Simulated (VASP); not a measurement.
```yaml
crystal:
  lattice:
    - [4.15530, 0.00000, 0.00000]
    - [0.00000, 4.15530, 0.00000]
    - [0.00000, 0.00000, 4.15530]
  atoms:
    - { symbol: La, position: [0.00000, 0.00000, 0.00000] }
    - { symbol: B, position: [0.80036, 0.50000, 0.50000] }
    - { symbol: B, position: [0.50000, 0.19964, 0.50000] }
    - { symbol: B, position: [0.50000, 0.80036, 0.50000] }
    - { symbol: B, position: [0.19964, 0.50000, 0.50000] }
    - { symbol: B, position: [0.50000, 0.50000, 0.80036] }
    - { symbol: B, position: [0.50000, 0.50000, 0.19964] }
```

These are PBE GGA, VASP's PBE PAW potentials (set 64) (plane waves; VASP) values and carry that method's errors. Run with 600 eV cut-off, 12×12×12 Γ-centred mesh, first-order Methfessel-Paxton smearing of 0.10 eV, potentials La B.

Each row applies one change to this cell, which was relaxed at other settings and keeps the small stress of the first row; at a fixed cut-off the stress holds a Pulay part, so it need not integrate to ΔE exactly. Stress is in GPa, positive when the cell is compressed.

```tsv
change	ΔE (meV/atom)	σxx	σyy	σzz	largest shear component, with its sign (GPa)	largest force (eV/Å)
none	0.0	-0.18	-0.18	-0.18	0.00	0.025
uniaxial strain of +0.5 % along z with the ions relaxed	0.4	-0.28	-0.28	-2.49	0.00	0.003
uniaxial strain of -0.5 % along z with the ions relaxed	0.4	-0.04	-0.04	2.22	0.00	0.002
uniaxial strain of +1.0 % along z with the ions relaxed	1.5	-0.39	-0.39	-4.74	0.00	0.001
uniaxial strain of -1.0 % along z with the ions relaxed	1.5	0.10	0.10	4.68	0.00	0.002
uniaxial strain of +1.5 % along z with the ions relaxed	3.4	-0.50	-0.50	-6.93	0.00	0.000
uniaxial strain of -1.5 % along z with the ions relaxed	3.4	0.25	0.25	7.20	0.00	0.002
uniaxial strain of +2.0 % along z with the ions relaxed	5.9	-0.59	-0.59	-9.06	0.00	0.000
uniaxial strain of -2.0 % along z with the ions relaxed	6.2	0.41	0.41	9.79	0.00	0.001
uniaxial strain of +2.5 % along z with the ions relaxed	9.1	-0.68	-0.68	-11.11	0.00	0.000
uniaxial strain of -2.5 % along z with the ions relaxed	9.7	0.59	0.59	12.46	0.00	0.002
uniaxial strain of +3.0 % along z with the ions relaxed	13.0	-0.75	-0.75	-13.11	0.00	0.000
uniaxial strain of -3.0 % along z with the ions relaxed	14.2	0.77	0.77	15.19	0.00	0.002
```

Failed runs are left out, and for metals the shear rows, which the mesh's noise covers.

The compound is LaB6 in the cab6 structure. The electron count is odd and the run is not spin-polarised, which forces a metal.
